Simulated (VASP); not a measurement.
**Results of a VASP single-point calculation on LaAs (zincblende)**

POSCAR

```
La As
 1.0000000000000000
    -0.0000000000000000    3.4001315533467720    3.4001315533467720
     3.4001315533467720    0.0000000000000000    3.4001315533467720
     3.4001315533467720    3.4001315533467720    0.0000000000000000
 La  As
   1   1
Cartesian
  0.0000000000000000  0.0000000000000000 -0.0000000000000000
  1.7000657766733860  1.7000657766733860  1.7000657766733860
```

| Item | Value |
| --- | --- |
| gap between bands v and c | 2.66 eV |
| least direct gap | 2.66 eV |

Band v is the last that the valence electrons fill when counted band by band, and c is the next. Levels in eV from the top of v:

```
point    v−1      v     c   c+1
    Γ  -1.31  -1.31  3.11  4.43
    X  -0.03  -0.03  2.78  4.57
    W  -1.03   0.00  2.66  4.08
    K  -0.44  -0.29  2.73  4.57
    L  -0.87  -0.87  4.34  4.77
```

Question: Which of these levels of theory gave these results?
A. PBE0
B. PBE
C. LDA
D. PBE with spin–orbit coupling
E. r²SCAN
F. HSE06
G. PBEsol

Answer: A.

The INCAR was:

```
LREAL = .FALSE.
NSW = 0
LCHARG = .FALSE.
AEXX = 0.25
PREC = Accurate
NBANDS = 15
SIGMA = 0.01
ALGO = Normal
ISTART = 1
NELM = 120
LWAVE = .FALSE.
GGA = PE
HFRCUT = -1
ENCUT = 520
LASPH = .TRUE.
ISMEAR = 0
LHFCALC = .TRUE.
EDIFF = 1E-7
IBRION = -1
ISIF = 2
PRECFOCK = Fast
```

Run time: the PBE0 single point behind this (2 atoms in its input) took 7.6 min on one MPI rank of Intel Xeon Platinum 8488C. Command: `mpirun -np 1 vasp_std`. The host was shared, so the time is rough.
